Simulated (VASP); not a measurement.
These are PBEsol GGA, VASP's PBE PAW potentials (set 64) (plane waves; VASP 6.6.1) values and carry that method's errors.

VASP ran on this input.

KPOINTS:
```
Automatic mesh
0
Gamma
6 6 4
0 0 0
```

**POSCAR**
```
TeO2
1
    4.8142841650     0.0000000000     0.0000000000
   -0.0000000000     4.8142841650     0.0000000000
    0.0000000000     0.0000000000     7.4405538349
Te O
4 8
Direct
  0.9829234472   0.9829234472   0.5000000000
  0.5170765528   0.4829234472   0.7500000000
  0.0170765528   0.0170765528   0.0000000000
  0.4829234472   0.5170765528   0.2500000000
  0.7503030480   0.8588889026   0.3065849131
  0.6411110974   0.2503030480   0.5565849131
  0.2496969520   0.1411110974   0.8065849131
  0.3588889026   0.7496969520   0.0565849131
  0.2503030480   0.6411110974   0.4434150869
  0.1411110974   0.2496969520   0.1934150869
  0.7496969520   0.3588889026   0.9434150869
  0.8588889026   0.7503030480   0.6934150869
```

**INCAR**
```
SYSTEM = TeO2
PREC = Accurate
ENCUT = 520
EDIFF = 1E-7
NELM = 100
ALGO = Normal
LREAL = .FALSE.
LASPH = .TRUE.
ISMEAR = 0
SIGMA = 0.01
GGA = PS
LMAXMIX = 4
LWAVE = .FALSE.
LCHARG = .FALSE.
LOPTICS = .TRUE.
NBANDS = 129
NEDOS = 1001
CSHIFT = 0.1
```

POTCAR, in this order: Te O (PBE.64 set). Program: vasp_std.

What VASP printed:

**OSZICAR**
```
       N       E                     dE             d eps       ncg     rms          rms(c)
DAV:   1     0.346099994778E+03    0.34610E+03   -0.29480E+04  7740   0.507E+02
DAV:   2    -0.620324469486E+02   -0.40813E+03   -0.38635E+03  9255   0.154E+02
DAV:   3    -0.817765087871E+02   -0.19744E+02   -0.19417E+02  9280   0.283E+01
DAV:   4    -0.819694057333E+02   -0.19290E+00   -0.19281E+00  9112   0.297E+00
DAV:   5    -0.819726850245E+02   -0.32793E-02   -0.32792E-02  9048   0.368E-01    0.517E+01
DAV:   6    -0.689859161715E+02    0.12987E+02   -0.11670E+01  8349   0.134E+01    0.216E+01
DAV:   7    -0.687648547587E+02    0.22106E+00   -0.29204E+00  9048   0.340E+00    0.251E+01
DAV:   8    -0.687065988538E+02    0.58256E-01   -0.14508E-01  9040   0.842E-01    0.202E+01
DAV:   9    -0.686530609573E+02    0.53538E-01   -0.40991E-02  8904   0.839E-01    0.267E+00
DAV:  10    -0.686447089837E+02    0.83520E-02   -0.15426E-02  8496   0.352E-01    0.307E+00
DAV:  11    -0.686446113184E+02    0.97665E-04   -0.15576E-03  9200   0.953E-02    0.202E+00
DAV:  12    -0.686442748800E+02    0.33644E-03   -0.20873E-04  9136   0.447E-02    0.525E-01
DAV:  13    -0.686441542341E+02    0.12065E-03   -0.10217E-04  8872   0.281E-02    0.119E-01
DAV:  14    -0.686441198290E+02    0.34405E-04   -0.33350E-05  8992   0.171E-02    0.176E-01
DAV:  15    -0.686441170435E+02    0.27855E-05   -0.89975E-06  8816   0.820E-03    0.116E-01
DAV:  16    -0.686441185969E+02   -0.15533E-05   -0.28031E-07  8768   0.134E-03    0.668E-02
DAV:  17    -0.686441192178E+02   -0.62086E-06   -0.84741E-08  5072   0.855E-04    0.353E-02
DAV:  18    -0.686441197128E+02   -0.49506E-06   -0.88856E-08  4864   0.828E-04    0.115E-02
DAV:  19    -0.686441199784E+02   -0.26562E-06   -0.29388E-08  4640   0.498E-04    0.233E-03
DAV:  20    -0.686441200842E+02   -0.10572E-06   -0.94585E-09  4600   0.272E-04    0.715E-04
DAV:  21    -0.686441200788E+02    0.53615E-08   -0.77566E-10  4584   0.569E-05
   1 F= -.68644120E+02 E0= -.68644120E+02  d E =-.170524E-17
 imaginary and real dielectric function
```

File OUTCAR:
```
------------------------ aborting loop because EDIFF is reached ----------------------------------------
  FORCE on cell =-STRESS in cart. coord.  units (eV):
  Direction    XX          YY          ZZ          XY          YZ          ZX
  --------------------------------------------------------------------------------------
  Total        0.0559834      0.0559834      0.1818760      0.0000000      0.0000000      0.0000000
  in kB        0.5201170      0.5201170      1.6897302      0.0000000      0.0000000      0.0000000
  external PRESSURE =       0.9099881 kB  Pullay stress =       0.0000000 kB
  volume of cell :      172.45
      direct lattice vectors                 reciprocal lattice vectors
     4.814284165  0.000000000  0.000000000     0.207715200  0.000000000  0.000000000
     0.000000000  4.814284165  0.000000000     0.000000000  0.207715200  0.000000000
     0.000000000  0.000000000  7.440553835     0.000000000  0.000000000  0.134398597
 POSITION                                       TOTAL-FORCE (eV/Angst)
 -----------------------------------------------------------------------------------
      4.73207      4.73207      3.72028        -0.012397     -0.012397      0.000000
      2.48935      2.32493      5.58042         0.012397     -0.012397      0.000000
      0.08221      0.08221      0.00000         0.012397      0.012397      0.000000
      2.32493      2.48935      1.86014        -0.012397      0.012397     -0.000000
      3.61217      4.13494      2.28116         0.003894     -0.005010     -0.008744
      3.08649      1.20503      4.14130         0.005010      0.003894     -0.008744
      1.20211      0.67935      6.00144        -0.003894      0.005010     -0.008744
      1.72779      3.60925      0.42102        -0.005010     -0.003894     -0.008744
      1.20503      3.08649      3.29925         0.003894      0.005010      0.008744
      0.67935      1.20211      1.43912         0.005010     -0.003894      0.008744
      3.60925      1.72779      7.01953        -0.003894     -0.005010      0.008744
      4.13494      3.61217      5.15939        -0.005010      0.003894      0.008744
 -----------------------------------------------------------------------------------
    total drift:                                0.000000     -0.000000      0.000000
  FREE ENERGIE OF THE ION-ELECTRON SYSTEM (eV)
  ---------------------------------------------------
  free  energy   TOTEN  =       -68.6441200788 eV

  energy  without entropy=      -68.6441200788  energy(sigma->0) =      -68.64412008

 plasma frequency squared (from intraband transitions) (eV^2)
  --------------------------------------------------------------------------------------
       0.000       0.000      -0.000
       0.000       0.000       0.000
      -0.000       0.000       0.000

 plasma frequency squared (from interband transitions, int dw w eps(2)(w)) (eV^2)
  --------------------------------------------------------------------------------------
     392.825       0.000       0.000       0.000       0.000      -0.000
       0.000      -0.000     392.825       0.000      -0.000       0.000
       0.000       0.000      -0.000      -0.000     405.547       0.000
```
(Selected blocks of OUTCAR.)

The dielectric response may not be converged in the k-mesh; for small gaps it tends to come out too large.

The structure comes from a computed database's TeO2 entry (P4_12_12); how it stands against other phases isn't given here. It was relaxed first.
